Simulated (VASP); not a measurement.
Output of a VASP run:

OSZICAR:
```
       N       E                     dE             d eps       ncg     rms          rms(c)
DAV:   1     0.146501958754E+03    0.14650E+03   -0.92861E+03  1344   0.142E+03
DAV:   2    -0.153924957372E+02   -0.16189E+03   -0.15580E+03  1524   0.495E+02
DAV:   3    -0.237510751984E+02   -0.83586E+01   -0.80248E+01  1980   0.906E+01
DAV:   4    -0.242902696190E+02   -0.53919E+00   -0.53559E+00  2020   0.231E+01
DAV:   5    -0.243093682391E+02   -0.19099E-01   -0.19021E-01  2120   0.344E+00    0.131E+01
DAV:   6    -0.206676117656E+02    0.36418E+01   -0.19278E+01  2068   0.386E+01    0.389E+00
DAV:   7    -0.205473421522E+02    0.12027E+00   -0.74983E-01  1904   0.919E+00    0.231E+00
DAV:   8    -0.205466727068E+02    0.66945E-03   -0.12809E-01  1664   0.364E+00    0.634E-01
DAV:   9    -0.205432457906E+02    0.34269E-02   -0.30914E-02  1900   0.122E+00    0.320E-01
DAV:  10    -0.205434730732E+02   -0.22728E-03   -0.15570E-03  1844   0.506E-01    0.124E-01
DAV:  11    -0.205433149652E+02    0.15811E-03   -0.91450E-04  1760   0.228E-01    0.241E-02
DAV:  12    -0.205433160822E+02   -0.11171E-05   -0.39833E-05  1840   0.826E-02    0.767E-03
DAV:  13    -0.205433156258E+02    0.45644E-06   -0.54034E-06  1708   0.210E-02
   1 F= -.20543316E+02 E0= -.20543785E+02  d E =0.140670E-02
```

File OUTCAR:
```
------------------------ aborting loop because EDIFF is reached ----------------------------------------
  FORCE on cell =-STRESS in cart. coord.  units (eV):
  Direction    XX          YY          ZZ          XY          YZ          ZX
  --------------------------------------------------------------------------------------
  Total        0.3593124      0.3593124      0.3593124      0.0000000      0.0000000     -0.0000000
  in kB       25.7822141     25.7822141     25.7822141      0.0000000      0.0000000     -0.0000000
  external PRESSURE =      25.7822141 kB  Pullay stress =       0.0000000 kB
  volume of cell :       22.33
      direct lattice vectors                 reciprocal lattice vectors
     0.000000000  2.235000000  2.235000000    -0.223713647  0.223713647  0.223713647
     2.235000000  0.000000000  2.235000000     0.223713647 -0.223713647  0.223713647
     2.235000000  2.235000000  0.000000000     0.223713647  0.223713647 -0.223713647
  FREE ENERGIE OF THE ION-ELECTRON SYSTEM (eV)
  ---------------------------------------------------
  free  energy   TOTEN  =       -20.5433156258 eV

  energy  without entropy=      -20.5447223223  energy(sigma->0) =      -20.54378452
```
(Selected blocks of OUTCAR.)

File POSCAR:
```
NbC
1
    0.0000000000     2.2350000000     2.2350000000
    2.2350000000     0.0000000000     2.2350000000
    2.2350000000     2.2350000000     0.0000000000
Nb C
1 1
Direct
  0.0000000000   0.0000000000   0.0000000000
  0.5000000000   0.5000000000   0.5000000000
```

### Question
Reconstruct the remaining input files.

### Answer
Several could match; the one computed here: the input of the run itself, PBE GGA, plane waves, VASP's PBE PAW potentials (set 64).

**INCAR**
```
SYSTEM = NbC
PREC = Accurate; ENCUT = 520; LREAL = .False.
LASPH = .True.
EDIFF = 1E-6; NELM = 100; ALGO = Normal
LMAXMIX = 4
ISMEAR = 1; SIGMA = 0.1
GGA = PE
ISIF = 2
LWAVE = .False.; LCHARG = .False.
```

KPOINTS:
```
Automatic mesh
0
Gamma
11 11 11
0 0 0
```

POTCAR, in this order: Nb_sv C (PBE.64 set). Program: vasp_std.

The compound is NbC in the rock salt structure. The cell was not relaxed at this level. The electron count is odd and the run is not spin-polarised, which forces a metal.
